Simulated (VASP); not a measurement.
Input:

```xyz
1
Lattice="-1.6527 1.6527 1.6527 1.6527 -1.6527 1.6527 1.6527 1.6527 -1.6527" Properties=species:S:1:pos:R:3 pbc="T T T"
Nb     0.0000     0.0000     0.0000
```

Computed with PBE GGA, VASP's PBE PAW potentials (set 64) (plane waves; VASP). Numerical set-up: 480 eV cut-off, 18×18×18 Γ-centred mesh, first-order Methfessel-Paxton smearing of 0.10 eV, potentials Nb_sv.

Each row applies one change to this cell, which was relaxed at other settings and keeps the small stress of the first row; at a fixed cut-off the stress holds a Pulay part, so it need not integrate to ΔE exactly. Stress is in GPa, positive when the cell is compressed.

| change | ΔE (meV/atom) | σxx | σyy | σzz | largest shear component, with its sign (GPa) | largest force (eV/Å) |
|---|---|---|---|---|---|---|
| none | 0.0 | 0.38 | 0.38 | 0.38 | 0.00 | 0.000 |
| biaxial strain of +0.5 % in the xy plane | 0.4 | -1.48 | -1.48 | -0.89 | 0.00 | 0.000 |
| biaxial strain of -0.5 % in the xy plane | 1.8 | 2.33 | 2.33 | 1.68 | 0.00 | 0.000 |
| biaxial strain of +1.0 % in the xy plane | 2.8 | -3.22 | -3.22 | -2.15 | 0.00 | 0.000 |
| biaxial strain of -1.0 % in the xy plane | 5.8 | 4.36 | 4.36 | 3.06 | 0.00 | 0.000 |
| biaxial strain of +1.5 % in the xy plane | 7.1 | -4.88 | -4.88 | -3.39 | 0.00 | 0.000 |
| biaxial strain of -1.5 % in the xy plane | 12.1 | 6.45 | 6.45 | 4.56 | 0.00 | 0.000 |
| biaxial strain of +2.0 % in the xy plane | 13.3 | -6.50 | -6.50 | -4.57 | 0.00 | 0.000 |
| biaxial strain of -2.0 % in the xy plane | 20.8 | 8.60 | 8.60 | 6.14 | 0.00 | 0.000 |
| biaxial strain of +2.5 % in the xy plane | 21.3 | -8.07 | -8.07 | -5.68 | 0.00 | 0.000 |
| biaxial strain of -2.5 % in the xy plane | 31.8 | 10.89 | 10.89 | 7.75 | 0.00 | 0.000 |
| biaxial strain of +3.0 % in the xy plane | 31.3 | -9.57 | -9.57 | -6.75 | 0.00 | 0.000 |
| biaxial strain of -3.0 % in the xy plane | 45.3 | 13.35 | 13.35 | 9.35 | 0.00 | 0.000 |

Failed runs are left out, and for metals the shear rows, which the mesh's noise covers.

The compound is Nb in the bcc structure.
